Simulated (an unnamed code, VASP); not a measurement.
# One calculation of Na2PtCl6, two programs

```
CELL_PARAMETERS angstrom
0.00000 4.76852 4.76852
4.76852 0.00000 4.76852
4.76852 4.76852 0.00000
ATOMIC_POSITIONS crystal
Pt 0.00000 0.00000 0.00000
Na 0.25000 0.25000 0.25000
Na 0.75000 0.75000 0.75000
Cl 0.76500 0.23500 0.23500
Cl 0.23500 0.76500 0.23500
Cl 0.23500 0.76500 0.76500
Cl 0.76500 0.23500 0.76500
Cl 0.23500 0.23500 0.76500
Cl 0.76500 0.76500 0.23500
```

The cell was built by a generator and needn't be a form met in nature.

Alike in both runs: task single point; functional PBE; k mesh 3 × 3 × 3; occupations methfessel-paxton of order 1, width 0.0906 eV; no spin polarisation.

|  | VASP | unnamed code |
| --- | --- | --- |
| version | VASP 6.6.1 | unnamed code |
| potentials or method | VASP PAW PBE potentials, release 64 (Pt, Na_pv, Cl) | PAW plane waves |
| plane-wave cutoff (eV) | 520 | 420 |
| valence electrons in the cell | 66 | 78 |

|  | VASP | unnamed code | unnamed code less VASP |
| --- | --- | --- | --- |
| gap on the k mesh at the Fermi level (eV) | 2.51 | 2.51 | -0.005 |
| pressure (GPa) | 5.6 | 5.8 | +0.23 |
| rms of the force components (eV/Å) | 0.764 | 0.786 | +0.0224 |

Atom by atom the forces differ by 0.022 eV/Å (rms over components). The two sets of potentials don't hold the same shells in valence.

Caveats: spin-orbit coupling is left out, which moves the levels of the heavy elements; an odd mesh through Γ misses points on the zone boundary, where band edges often lie; forces of over 1 eV/Å show positions far from the minimum, so gaps and moduli don't describe the material at rest.
